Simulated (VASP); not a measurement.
# B5W2 with optB86b-vdW: from relaxation to properties

What structure does B5W2 take at this level, and what are its properties? The steps: relaxing cell and atoms (optB86b-vdW), second relaxation, density, ELF and potential (optB86b-vdW), bands along the symmetry lines (optB86b-vdW), total and projected DOS (optB86b-vdW), volume scan with optB86b-vdW and fit for optB86b-vdW. The start is a cell from a database of measured crystal structures.

Calculated with VASP 6.6.1; optB86b-vdW; plane waves and PAW (B, W).

## (1) Starting point

Before any relaxation, the start is as follows. The structure is trigonal, space group R-3m (No. 166). The conventional cell has a = 3.011 Å, b = 3.011 Å, c = 20.930 Å, α = 90.00°, β = 90.00°, γ = 120.00°. Nearest to B lie 6 B at 1.78 to 1.92 Å and 4 W at 2.31 to 2.32 Å. B has 3 B at 1.74 Å and 6 W at 2.34 to 2.35 Å nearest. B has 6 B at 1.78 Å and 6 W at 2.59 Å nearest. Nearest to W lie 13 B at 2.31 to 2.59 Å. Farther neighbours are not listed.

## (2) Relaxing cell and atoms (optB86b-vdW)

Properties are meant for the cell that this level of theory prefers, so cell and atoms are relaxed first (ISIF = 3) until forces and stress are small; EDIFFG sets the threshold. optB86b-vdW pairs nonlocal correlation with a less repulsive exchange of B86b form. LUSE_VDW switches on a nonlocal correlation term for dispersion.

Contents of INCAR:

```
SYSTEM = B5W2
PREC = Accurate
ENCUT = 420
EDIFF = 1E-06
NELM = 100
ISMEAR = 0
SIGMA = 0.05
LREAL = .FALSE.
ALGO = Normal
GGA = MK
AGGAC = 0
LUSE_VDW = .TRUE.
PARAM1 = 0.1234
PARAM2 = 1
LASPH = .TRUE.
NBANDS = 20
LORBIT = 11
LWAVE = .FALSE.
LCHARG = .FALSE.
KPAR = 4
IBRION = 2
NSW = 60
ISIF = 3
EDIFFG = -0.01
```

Contents of POSCAR:

```
B5W2
1.0
    3.0110000000      0.0000000000      0.0000000000
   -1.5055000000     -2.6076024908      0.0000000000
    0.0000000000      1.7384016605     -6.9766666667
B W
5 2
Direct
    0.8140000000      0.6280000000      0.4420000000
    0.1860000000      0.3720000000      0.5580000000
    0.6670000000      0.3340000000      0.0010000000
    0.3330000000      0.6660000000      0.9990000000
    0.5000000000      0.0000000000      0.5000000000
    0.9250000000      0.8500000000      0.7750000000
    0.0750000000      0.1500000000      0.2250000000
```

Contents of KPOINTS:

```
Automatic mesh
0
Gamma
10 10 10
0 0 0
```

PAW data sets: B and W (PBE family, release 64).

Run with:

```console
mpirun -np 4 vasp_std
```

The program printed:

```text
[banner, memory and clock lines left out]
running    4 mpi-ranks, on    1 nodes
 distrk:  each k-point on    1 cores,    4 groups
 distr:  one band on    1 cores,    1 groups

 POSCAR found type information on POSCAR B W
 POSCAR found :  2 types and       7 ions
|                                                                             |
|               ----> ADVICE to this user running VASP <----                  |
|                                                                             |
|     You have switched on vdW-DFT.                                           |
|     This routine was written and supplied by Jiri Klimes. We recommend      |
|     that you carefully read and cite the following publications:            |
|       J. Klimes, D.R. Bowler, A. Michelides                                 |
|          J. Phys.: Cond Matt. 22 022201 (2010)                              |
|       J. Klimes, D.R. Bowler, A. Michelides                                 |
|          Phys. Rev. B. 83, 195131 (2011)                                    |
|     and references therein.                                                 |
|                                                                             |

|                                                                             |
|               ----> ADVICE to this user running VASP <----                  |
|                                                                             |
|     You enforced a specific xc type in the INCAR file but a different       |
|     [... a line on the potential file left out ...]
|     I HOPE YOU KNOW WHAT YOU ARE DOING!                                     |
|                                                                             |

 LDA part: xc-table for (Slater+PW92), standard interpolation
 POSCAR, INCAR and KPOINTS ok, starting setup
 FFT: planning ... GRIDC
 FFT: planning ... GRID_SOFT
 FFT: planning ... GRID
 WAVECAR not read
 entering main loop
       N       E                     dE             d eps       ncg     rms          rms(c)
DAV:   1     0.727821692125E+02    0.72782E+02   -0.11129E+04  4640   0.103E+03
DAV:   2    -0.495799407296E+02   -0.12236E+03   -0.11696E+03  5540   0.262E+02
DAV:   3    -0.576681518070E+02   -0.80882E+01   -0.77464E+01  6872   0.534E+01
DAV:   4    -0.578161326120E+02   -0.14798E+00   -0.14673E+00  6396   0.596E+00
DAV:   5    -0.578190406787E+02   -0.29081E-02   -0.28984E-02  6632   0.733E-01    0.498E+01
DAV:   6    -0.508633941180E+02    0.69556E+01   -0.52840E+01  6576   0.325E+01    0.152E+01
DAV:   7    -0.504209274574E+02    0.44247E+00   -0.69642E+00  6220   0.174E+01    0.127E+01
DAV:   8    -0.501953992320E+02    0.22553E+00   -0.12259E+00  6284   0.655E+00    0.413E+00
DAV:   9    -0.501986792375E+02   -0.32800E-02   -0.73402E-02  5880   0.191E+00    0.221E-01
DAV:  10    -0.501978919353E+02    0.78730E-03   -0.30814E-03  5976   0.337E-01    0.109E-01
DAV:  11    -0.501978436584E+02    0.48277E-04   -0.32723E-04  6212   0.115E-01    0.259E-02
DAV:  12    -0.501978333204E+02    0.10338E-04   -0.24147E-05  6484   0.330E-02    0.801E-03
DAV:  13    -0.501978318291E+02    0.14913E-05   -0.40552E-06  5220   0.117E-02    0.149E-03
DAV:  14    -0.501978318689E+02   -0.39750E-07   -0.28491E-07  3424   0.432E-03
   1 F= -.50197832E+02 E0= -.50196661E+02  d E =-.501978E+02
 curvature:   0.00 expect dE= 0.000E+00 dE for cont linesearch  0.000E+00
 trial: gam= 0.00000 g(F)=  0.442E-01 g(S)=  0.188E+01 ort = 0.000E+00 (trialstep = 0.100E+01)
 search vector abs. value=  0.193E+01
 bond charge predicted
       N       E                     dE             d eps       ncg     rms          rms(c)
DAV:   1    -0.506086155076E+02   -0.41078E+00   -0.40674E+01  4640   0.438E+01    0.167E+01
DAV:   2    -0.499733055985E+02    0.63531E+00   -0.17743E+00  5472   0.771E+00    0.823E+00
DAV:   3    -0.498857266981E+02    0.87579E-01   -0.93869E-01  6440   0.480E+00    0.346E+00
DAV:   4    -0.498240543605E+02    0.61672E-01   -0.29805E-01  6336   0.312E+00    0.225E-01
DAV:   5    -0.498242281504E+02   -0.17379E-03   -0.13160E-02  5520   0.760E-01    0.125E-01
DAV:   6    -0.498241607466E+02    0.67404E-04   -0.17663E-03  6404   0.215E-01    0.372E-02
DAV:   7    -0.498241640549E+02   -0.33083E-05   -0.18365E-04  6484   0.812E-02    0.188E-02
DAV:   8    -0.498241678188E+02   -0.37639E-05   -0.20930E-05  5920   0.272E-02    0.460E-03
DAV:   9    -0.498241679173E+02   -0.98495E-07   -0.91019E-07  3560   0.722E-03
   2 F= -.49824168E+02 E0= -.49822743E+02  d E =0.373664E+00
[... from here on, the cycles between the ionic steps are left out ...]
   3 F= -.50557761E+02 E0= -.50556537E+02  d E =-.359929E+00
   4 F= -.50558103E+02 E0= -.50556885E+02  d E =-.360271E+00
   5 F= -.50558010E+02 E0= -.50556795E+02  d E =-.360178E+00
   6 F= -.50570034E+02 E0= -.50568903E+02  d E =-.120244E-01
   7 F= -.50572995E+02 E0= -.50571870E+02  d E =-.149852E-01
   8 F= -.50574451E+02 E0= -.50573311E+02  d E =-.145621E-02
   9 F= -.50574545E+02 E0= -.50573411E+02  d E =-.154998E-02
  10 F= -.50575264E+02 E0= -.50574104E+02  d E =-.718776E-03
 trial-energy change:   -0.000719  1 .order   -0.000705   -0.001726    0.000317
 step:   0.8281(harm=  0.8229)  dis= 0.00427  next Energy=   -50.575287 (dE=-0.743E-03)
 bond charge predicted
       N       E                     dE             d eps       ncg     rms          rms(c)
DAV:   1    -0.505752950742E+02   -0.31468E-04   -0.22270E-03  4756   0.311E-01    0.346E-02
DAV:   2    -0.505752896590E+02    0.54151E-05   -0.33979E-05  6484   0.394E-02    0.168E-02
DAV:   3    -0.505752869392E+02    0.27198E-05   -0.62930E-06  5696   0.136E-02    0.280E-03
DAV:   4    -0.505752867395E+02    0.19968E-06   -0.35345E-07  2980   0.434E-03
  11 F= -.50575287E+02 E0= -.50574133E+02  d E =-.741882E-03
 curvature:  -0.64 expect dE=-0.337E-04 dE for cont linesearch -0.104E-08
 trial: gam= 0.04486 g(F)=  0.168E-04 g(S)=  0.359E-04 ort =-0.212E-05 (trialstep = 0.945E+00)
 search vector abs. value=  0.580E-04
 reached required accuracy - stopping structural energy minimisation
```

It took 2.8 min on 4 MPI ranks of Intel Xeon 6975P-C (Granite Rapids), shared host; peak memory 1.5 GiB; 11 min of CPU time.

The logs omit lines about the potential files and the build; timing stands in the text.

OUTCAR, selected parts (step 2):

```text
ion  position               nearest neighbor table
   1  0.814  0.628  0.442-   5 1.78   5 1.78   5 1.78   2 1.92   2 1.92   2 1.92   7 2.31   7 2.31
                             7 2.31   6 2.32
   2  0.186  0.372  0.558-   5 1.78   5 1.78   5 1.78   1 1.92   1 1.92   1 1.92   6 2.31   6 2.31
                             6 2.31   7 2.32
   3  0.667  0.334  0.001-   4 1.74   4 1.74   4 1.74   7 2.34   7 2.34   7 2.34   6 2.35   6 2.35
                             6 2.35
   4  0.333  0.666  0.999-   3 1.74   3 1.74   3 1.74   6 2.34   6 2.34   6 2.34   7 2.35   7 2.35
                             7 2.35
   5  0.500  0.000  0.500-   1 1.78   2 1.78   1 1.78   2 1.78   2 1.78   1 1.78   6 2.59   7 2.59
                             7 2.59   6 2.59   6 2.59   7 2.59
   6  0.925  0.850  0.775-   2 2.31   2 2.31   2 2.31   1 2.32   4 2.34   4 2.34   4 2.34   3 2.35
                             3 2.35   3 2.35   5 2.59   5 2.59   5 2.59   7 3.14
   7  0.075  0.150  0.225-   1 2.31   1 2.31   1 2.31   2 2.32   3 2.34   3 2.34   3 2.34   4 2.35
                             4 2.35   4 2.35   5 2.59   5 2.59   5 2.59   6 3.14

  LATTYP: Found a trigonal (rhomboedric) cell.
 ALAT       =     7.1899873513
 COS(alpha) =     0.9123129898

 Subroutine GETGRP returns: Found 12 space group operations
 (whereof 12 operations were pure point group operations)

The static configuration has the point symmetry D_3d.

 Found    116 irreducible k-points:

   k-points           NKPTS =    116   k-points in BZ     NKDIM =    116   number of bands    NBANDS=     20

   dimension x,y,z NGX =    20 NGY =   20 NGZ =   48
   dimension x,y,z NGXF=    40 NGYF=   40 NGZF=   96

   ENCUT  =  420.0 eV  30.87 Ry    5.56 a.u.   5.03  5.03 12.01*2*pi/ulx,y,z

   NELECT =      27.0000    total number of electrons

 k-points in reciprocal lattice and weights: Automatic mesh
   0.00000000  0.00000000  0.00000000       0.001
   0.10000000 -0.00000000  0.00000000       0.006
   0.20000000 -0.00000000  0.00000000       0.006
   0.30000000 -0.00000000  0.00000000       0.006
   0.40000000 -0.00000000  0.00000000       0.006
   0.50000000 -0.00000000  0.00000000       0.003
   0.00000000  0.10000000  0.00000000       0.006
   0.10000000  0.10000000  0.00000000       0.012
   0.20000000  0.10000000  0.00000000       0.012
[...]
0.10000000  0.10000000  0.40000000       0.006
   0.00000000  0.00000000  0.50000000       0.001

 average (electrostatic) potential at core
       1 -24.8989       2 -24.8989       3 -24.2395       4 -24.2395       5 -25.2674
       6 -36.5796       7 -36.5796

 E-fermi :   9.9858

 k-point     1 :       0.0000    0.0000    0.0000
  band No.  band energies     occupation
    ...
     12       7.9995      2.00000
     13       8.0012      2.00000
     14       8.0012      2.00000
     15       9.3793      2.00000
     16       9.3793      2.00000
     17      10.5855      0.00000
     18      10.5855      0.00000
     19      12.1004      0.00000
     20      12.3971      0.00000

 k-point     2 :       0.1000   -0.0000    0.0000
  band No.  band energies     occupation
    ...
     12       7.6439      2.00000
     13       8.2491      2.00000
     14       8.7031      2.00000
     15       9.3815      2.00000
     16       9.5679      2.00000
     17      10.8506      0.00000
     18      11.1565      0.00000
     19      12.1118      0.00000
     20      12.5241      0.00000

 k-point     3 :       0.2000   -0.0000    0.0000
  band No.  band energies     occupation
    ...
     10       5.6438      2.00000
     11       6.9092      2.00000
     12       7.9016      2.00000
     13       8.6149      2.00000
     14       8.8391      2.00000
     15      10.4554      0.00000
     16      10.6436      0.00000
     17      11.1489      0.00000
     18      11.8069      0.00000
     19      11.9207      0.00000
    ...

Total vdW correction in eV:      1.9482804

  Total        0.0359265      0.0359265     -0.0512118      0.0000000     -0.0000000     -0.0000000
  in kB        0.9753089      0.9753089     -1.3902647      0.0000000     -0.0000000     -0.0000000
  external PRESSURE =       0.1867843 kB  Pullay stress =       0.0000000 kB

  energy-cutoff  :      420.00
  volume of cell :       59.02
      direct lattice vectors                 reciprocal lattice vectors
     3.090271509 -0.000000000  0.000000000     0.323596162 -0.186828331 -0.046711079
    -1.545135755 -2.676253632 -0.000000000     0.000000000 -0.373656662 -0.093422159
     0.000000000  1.784169088 -7.136065733     0.000000000  0.000000000 -0.140133238

 POSITION                                       TOTAL-FORCE (eV/Angst)
 -----------------------------------------------------------------------------------
      1.54514     -0.89208     -3.16061        -0.000000      0.000000      0.008602
      0.00000     -0.00000     -3.97546         0.000000     -0.000000     -0.008602
      1.54514     -0.89208     -0.04616        -0.000000     -0.000000     -0.009852
      0.00000     -0.00000     -7.08990         0.000000      0.000000      0.009852
      1.54514      0.89208     -3.56803         0.000000      0.000000      0.000000
      1.54514     -0.89208     -5.49419         0.000000     -0.000000     -0.001703
      0.00000     -0.00000     -1.64188        -0.000000      0.000000      0.001703
 -----------------------------------------------------------------------------------
    total drift:                               -0.000000     -0.000000     -0.000000

  FREE ENERGIE OF THE ION-ELECTRON SYSTEM (eV)
  ---------------------------------------------------
  free  energy   TOTEN  =       -50.5752867395 eV

  energy  without entropy=      -50.5729784649  energy(sigma->0) =      -50.57413260

Total vdW correction in eV:      1.9482858

 reached required accuracy - stopping structural energy minimisation

 total charge
# of ion       s       p       d       tot
------------------------------------------
    1        0.658   1.309   0.000   1.968
    2        0.658   1.309   0.000   1.968
    3        0.649   1.306   0.000   1.955
    4        0.649   1.306   0.000   1.955
    5        0.648   1.272   0.000   1.920
    6        0.503   0.653   4.483   5.638
    7        0.503   0.653   4.483   5.638
--------------------------------------------------
tot          4.268   7.808   8.965  21.041

[... 3 further parts left out ...]
```

This run has no spin polarisation. Its electron count is odd, so without a moment it is a metal by construction. The PAW data sets were made with PBE, which is usual practice but a small mismatch for other functionals. The data set W keeps the semicore shell frozen, which is cheaper and a little less accurate. The run keeps the 12 symmetry operations of its start, so it cannot find a distortion of lower symmetry.

Step by step:

| step | energy less that of the first step (eV) | largest force (eV/Å) | pressure (GPa) | volume (Å³) |
| --- | --- | --- | --- | --- |
| 1 | 0.0000 | 0.4860 | 27.90 | 54.78 |
| 2 | 0.3737 | 0.1945 | -29.63 | 66.30 |
| 3 | -0.3599 | 0.3040 | -1.17 | 59.21 |
| 4 | -0.3603 | 0.3074 | -0.48 | 59.08 |
| 5 | -0.3602 | 0.3098 | 0.00 | 58.99 |
| 6 | -0.3722 | 0.1696 | 0.36 | 58.93 |
| 7 | -0.3752 | 0.0846 | 0.71 | 58.89 |
| 8 | -0.3766 | 0.0457 | -0.96 | 59.20 |
| 9 | -0.3767 | 0.0531 | -0.63 | 59.14 |
| 10 | -0.3774 | 0.0039 | 0.14 | 59.00 |
| 11 | -0.3775 | 0.0099 | 0.02 | 59.02 |

| conventional cell, symmetrised | before | after | change |
| --- | --- | --- | --- |
| a (Å) | 3.011 | 3.090 | +2.6 % |
| b (Å) | 3.011 | 3.090 | +2.6 % |
| c (Å) | 20.930 | 21.408 | +2.3 % |
| volume (Å³/atom) | 7.83 | 8.43 | +7.7 % |

The atoms that moved most (Å, as changes of fractional coordinates times the final cell):

| atom | dx | dy | dz | length |
| --- | --- | --- | --- | --- |
| B4 | 0.000 | 0.000 | 0.039 | 0.039 |
| B3 | 0.000 | 0.000 | -0.039 | 0.039 |
| W6 | 0.000 | 0.000 | 0.036 | 0.036 |
| W7 | 0.000 | 0.000 | -0.036 | 0.036 |
| B1 | 0.000 | 0.000 | -0.006 | 0.006 |
| B2 | 0.000 | 0.000 | 0.006 | 0.006 |

The relaxed structure:

```cif
data_structure
_symmetry_space_group_name_H-M 'P 1'
_symmetry_Int_Tables_number 1
_cell_length_a 3.0903
_cell_length_b 3.0903
_cell_length_c 7.3557
_cell_angle_alpha 102.126
_cell_angle_beta 90.000
_cell_angle_gamma 120.000
_cell_volume 59.02
loop_
_atom_site_label
_atom_site_type_symbol
_atom_site_fract_x
_atom_site_fract_y
_atom_site_fract_z
_atom_site_occupancy
B1 B 0.81430 0.62860 0.44291 1
B2 B 0.18570 0.37140 0.55709 1
B3 B 0.66882 0.33765 0.00647 1
B4 B 0.33118 0.66235 0.99353 1
B5 B 0.50000 0.00000 0.50000 1
W6 W 0.92331 0.84661 0.76992 1
W7 W 0.07669 0.15339 0.23008 1
```

This step gave:

- electrons: 27
- bands: 20
- irreducible k-points: 116
- symmetry operations: 12
- free energy (TOTEN): -50.5753 eV
- energy at zero smearing: -50.5741 eV
- Fermi energy: 9.986 eV
- pressure: 0.01868 GPa
- metallic: yes
- SCF cycles over all ionic steps: 72

It ends with a largest force of 0.010 eV/Å and a pressure of 0.02 GPa. The volume lies +7.7 % from that of the database's start.

(Continued in part 2 of 5.)

[Lines on the potential files, build, host, timing and source positions are cut from VASP's logs without a mark.]

[Logs are printed without paths, hosts, clocks, repeated set-up lines and the standing remarks that a program may print on its own settings, such as how far it seeks lower states.]

[Hosts, paths, dates, database ids (printed as entryN), source tags and the programs' standing remarks are cut or masked in the printed files.]

[A measured line is paired with the nearest computed mode of its activity, which favours agreement.]

[In band tables of VASP the shares of atoms and orbitals are scaled to a sum of 1 inside the atoms' spheres.]
